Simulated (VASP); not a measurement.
# GeBr4 (I4mm) in VASP: single point with PBE

Aim: the single point of GeBr4 with PBE.

Program: VASP 6.6.1. These are calculated values, not measurements. Logs are shortened: lines on timing, memory, paths and dates and some standing lists are left out, and cuts for length are marked.

## (1) The cell of the first run

Symmetry: I4mm, No. 107, tetragonal system. Conventional cell: a = 5.278 Å, b = 5.278 Å, c = 11.276 Å, α = 90.00°, β = 90.00°, γ = 90.00°. Within 3.9 Å of Ge (site symmetry 4mm) lie 8 Br at 2.98 to 3.01 Å. Br (site symmetry 2mm) has 6 Br at 2.80 to 3.73 Å and 2 Ge at 3.01 Å within 3.8 Å. Within 3.8 Å of Br (site symmetry 2mm) lie 6 Br at 2.80 to 3.73 Å and 2 Ge at 2.98 Å.

The cell was built from a structure type or drawn by symmetry, and may not be a known phase.

## (2) Single point, PBE

INCAR

```
SYSTEM = GeBr4
PREC     = Accurate       ! precision mode
ENCUT    = 500            ! plane-wave cutoff, eV
EDIFF    = 1E-6           ! SCF threshold, eV
ISMEAR   = 0              ! smearing method
SIGMA    = 0.15           ! smearing width, eV
LREAL    = .False.        ! projectors in reciprocal space
LASPH    = .True.         ! aspherical terms in the spheres
NELM     = 120            ! most SCF steps
ALGO     = Normal         ! electronic algorithm
ISIF     = 2              ! what is computed and relaxed
LWAVE    = .False.        ! write WAVECAR
LCHARG   = .False.        ! write CHGCAR
GGA      = PE             ! functional
NBANDS   = 29             ! bands
GGA_COMPAT= .False.
```

KPOINTS

```
Automatic mesh
0
Gamma
  3 3 3
  0 0 0
```

POSCAR

```
GeBr4
1.0
   -2.6391152981      2.6391152981      5.6377594733
    2.6391152981     -2.6391152981      5.6377594733
    2.6391152981      2.6391152981     -5.6377594733
Ge Br
1 4
Direct
   -0.0709298008     -0.0709298008      0.0000000000
    0.0575635861      0.5575635861      0.5000000000
    0.5575635861      0.0575635861      0.5000000000
    0.8058517493      0.3058517493      0.5000000000
    0.3058517493      0.8058517493      0.5000000000
```

Potentials or basis: VASP PAW PBE potentials, release 64 (Ge_d, Br).

Run with:

```console
cat potpaw_PBE.64/Ge_d/POTCAR potpaw_PBE.64/Br/POTCAR > POTCAR
mpirun -np 1 vasp_std > vasp.out
```

OUTCAR:

```text
SYSTEM = GeBr4
   PREC = Accurate
   ENCUT = 500
   EDIFF = 1E-6
   ISMEAR = 0
   LREAL = .False.
   LASPH = .True.
   NELM = 120
   ISIF = 2
   GGA = PE

 ion  position               nearest neighbor table
   1  0.929  0.929  0.000-
   2  0.058  0.558  0.500-
   3  0.558  0.058  0.500-
   4  0.806  0.306  0.500-
   5  0.306  0.806  0.500-

  LATTYP: Found a body centered tetragonal cell.
 ALAT       =     5.2782305962
 C/A-ratio  =     2.1362308336

  Lattice vectors:

 A1 = (  -2.6391152981,   2.6391152981,   5.6377594733)
 A2 = (   2.6391152981,  -2.6391152981,   5.6377594733)
 A3 = (   2.6391152981,   2.6391152981,  -5.6377594733)

Analysis of symmetry for initial positions (statically):
=====================================================================
 Subroutine PRICEL returns:
 Original cell was already a primitive cell.

 Routine SETGRP: Setting up the symmetry group for a
 body centered tetragonal supercell.

 Subroutine GETGRP returns: Found  8 space group operations
 (whereof  8 operations were pure point group operations)
 out of a pool of 16 trial point group operations.

The static configuration has the point symmetry C_4v.

Analysis of symmetry for dynamics (positions and initial velocities):
=====================================================================
 Subroutine PRICEL returns:
 Original cell was already a primitive cell.

 Routine SETGRP: Setting up the symmetry group for a
 body centered tetragonal supercell.

 Subroutine GETGRP returns: Found  8 space group operations
 (whereof  8 operations were pure point group operations)
 out of a pool of 16 trial point group operations.

The dynamic configuration has the point symmetry C_4v.

 Subroutine INISYM returns: Found  8 space group operations
 (whereof  8 operations are pure point group operations),
 and found     1 'primitive' translations

----------------------------------------------------------------------------------------

                                     Primitive cell

  volume of cell :     157.0664

  direct lattice vectors                    reciprocal lattice vectors
    -2.639115298  2.639115298  5.637759473     0.000000000  0.189457429  0.088687714
[... 71 lines left out ...]
   ENCUT  =  500.0 eV  36.75 Ry    6.06 a.u.  12.33 12.33 12.33*2*pi/ulx,y,z
   NELM   =    120;   NELMIN=  2; NELMDL= -5     # of ELM steps
   EDIFF  = 0.1E-05   stopping-criterion for ELM
   LREAL  =      F    real-space projection
   EDIFFG = 0.1E-04   stopping-criterion for IOM
   NSW    =      0    number of steps for IOM
   IBRION =     -1    ionic relax: 0-MD 1-quasi-New 2-CG
   NFREE  =      0    steps in history (QN), initial steepest desc. (CG)
   ISIF   =      2    stress and relaxation
   ISYM   =      2    0-nonsym 1-usesym 2-fastsym
   POTIM  = 0.5000    time-step for ionic-motion
   TEBEG  =    0.0;   TEEND  =   0.0 temperature during run
   PSTRESS=    0.0 pullay stress
   NELECT =      42.0000    total number of electrons
   NUPDOWN=      -1.0000    fix difference up-down
   EMIN   =  10.00;   EMAX   =-10.00  energy-range for DOS
   EFERMI =   0.00;   METHOD = LEGACY
   ISMEAR =     0;   SIGMA  =   0.15  broadening in eV -4-tet -1-fermi 0-gaus
   EFERMI_NEDOS =   21; number of points for ismear=-14 and -15
   IALGO  =     38    algorithm
   IMIX   =      4    mixing-type and parameters
     AMIX     =   0.40;   BMIX     =  1.00
     AMIX_MAG =   1.60;   BMIX_MAG =  1.00
  volume/ion in A,a.u.               =      31.41       211.99
  Fermi-wavevector in a.u.,A,eV,Ry     =   1.054703  1.993100 15.135099  1.112398
  Thomas-Fermi vector in A             =   2.189873
   LORBIT       =      0    0 simple, 1 ext, 2 COOP (PROOUT), +10 PAW based schemes
   GGA     = PE    functional components
   LHFCALC =     F    Hartree Fock is set to
   AEXX    =    0.0000 exact exchange contribution
   IVDW    =     0    specifies the selected vdW correction
   LEPSILON=     F    determine dielectric tensor
   LRPA    =     F    only Hartree local field effects (RPA)
 non-spin polarized calculation
 Gauss-broadening in eV      SIGMA  =   0.15
  energy-cutoff  :      500.00
  volume of cell :      157.07
 maximum number of plane-waves:      4037
 NGX is ok and might be reduce to    50
   NGX = 25   NGY = 25   NGZ = 25

 number of electron      41.9999994 magnetization

 Free energy of the ion-electron system (eV)
  ---------------------------------------------------
  ext. energy  EPLUGINS =         0.00000000
  ---------------------------------------------------
  free energy    TOTEN  =       -11.94474235 eV

  energy without entropy =      -11.94474224  energy(sigma->0) =      -11.94474229

 E-fermi :   1.1332     XC(G=0):  -8.1817

 val. band max:        0.6059720605   @ k =  -0.3333   0.3333   0.0000
 cond. band min:       1.6306119344   @ k =   0.0000   0.0000   0.0000
 fundamental gap:      1.0246398739
 Fermi energy:         1.1332448551

 k-point     1 :       0.0000    0.0000    0.0000
  band No.  band energies     occupation
      1     -24.2354      2.00000
      2     -24.2310      2.00000
      3     -24.2310      2.00000
      4     -24.2261      2.00000
      5     -24.2224      2.00000
      6     -14.5053      2.00000
[... 181 lines left out ...]
     28       7.9113      0.00000
     29       9.8084      0.00000

------------------------ aborting loop because EDIFF is reached ----------------------------------------

  FORCE on cell =-STRESS in cart. coord.  units (eV):
  Direction    XX          YY          ZZ          XY          YZ          ZX
  --------------------------------------------------------------------------------------
  -------------------------------------------------------------------------------------
  Total        0.1994902      0.1994902      0.5209967      0.0000000      0.0000000      0.0000000
  in kB        2.0349271      2.0349271      5.3144989      0.0000000      0.0000000      0.0000000
  external PRESSURE =       3.1281177 kB  Pullay stress =       0.0000000 kB

 VOLUME and BASIS-vectors are now :
 -----------------------------------------------------------------------------
  energy-cutoff  :      500.00
  volume of cell :      157.07
      direct lattice vectors                 reciprocal lattice vectors
    -2.639115298  2.639115298  5.637759473     0.000000000  0.189457429  0.088687714
     2.639115298 -2.639115298  5.637759473     0.189457429  0.000000000  0.088687714
     2.639115298  2.639115298 -5.637759473     0.189457429  0.189457429  0.000000000

 POSITION                                       TOTAL-FORCE (eV/Angst)
 -----------------------------------------------------------------------------------
      0.00000      0.00000     10.47575        -0.000000     -0.000000      0.059729
      2.63912      0.00000      0.64906        -0.000000     -0.000000     -0.026141
      0.00000      2.63912      0.64906        -0.000000     -0.000000     -0.026141
      0.00000      2.63912      3.44864         0.000000      0.000000     -0.003724
      2.63912      0.00000      3.44864         0.000000      0.000000     -0.003724
 -----------------------------------------------------------------------------------
    total drift:                                0.000001      0.000001     -0.000930

  FREE ENERGIE OF THE ION-ELECTRON SYSTEM (eV)
  ---------------------------------------------------
  free  energy   TOTEN  =       -11.9447423482 eV

  energy  without entropy=      -11.9447422397  energy(sigma->0) =      -11.94474229
```

OSZICAR:

```text
N       E                     dE             d eps       ncg     rms          rms(c)
DAV:   1     0.372019971276E+03    0.37202E+03   -0.17816E+04   441   0.197E+03
DAV:   2     0.398067922325E+02   -0.33221E+03   -0.32102E+03   411   0.538E+02
DAV:   3    -0.102660128794E+02   -0.50073E+02   -0.49568E+02   422   0.134E+02
DAV:   4    -0.124112180968E+02   -0.21452E+01   -0.21422E+01   406   0.335E+01
DAV:   5    -0.124590289945E+02   -0.47811E-01   -0.47808E-01   423   0.489E+00    0.938E+00
DAV:   6    -0.120181306327E+02    0.44090E+00   -0.46583E-01   452   0.482E+00    0.568E+00
DAV:   7    -0.119484747825E+02    0.69656E-01   -0.43414E-01   401   0.311E+00    0.115E+00
DAV:   8    -0.119454305299E+02    0.30443E-02   -0.90794E-02   391   0.236E+00    0.169E-01
DAV:   9    -0.119443540944E+02    0.10764E-02   -0.58863E-03   422   0.691E-01    0.951E-02
DAV:  10    -0.119446608442E+02   -0.30675E-03   -0.69683E-04   386   0.129E-01    0.451E-02
DAV:  11    -0.119447415307E+02   -0.80687E-04   -0.10625E-04   378   0.830E-02    0.131E-02
DAV:  12    -0.119447399864E+02    0.15443E-05   -0.26279E-05   435   0.365E-02    0.578E-03
DAV:  13    -0.119447423040E+02   -0.23177E-05   -0.57600E-06   330   0.172E-02    0.155E-03
DAV:  14    -0.119447423482E+02   -0.44170E-07   -0.36055E-07   254   0.437E-03
   1 F= -.11944742E+02 E0= -.11944742E+02  d E =-.108460E-06
```

It took 70 s on 1 thread of Intel Xeon 8259CL, shared host; peak memory 0.33 GiB.

Results:

- Free energy: -11.9447 eV
- Pressure: 0.3 GPa
- Largest force: 0.060 eV/Å
- Band gap on the k mesh: 1.02 eV (least direct gap 1.20 eV)

Forces in eV/Å, atoms in the order of the input:
```
Ge   0.000  0.000  0.060
Br   0.000  0.000 -0.026
Br   0.000  0.000 -0.026
Br   0.000  0.000 -0.004
Br   0.000  0.000 -0.004
```

Caveat: the k points lie up to 0.44 Å⁻¹ apart; an odd mesh through Γ misses points on the zone boundary, where band edges can lie.
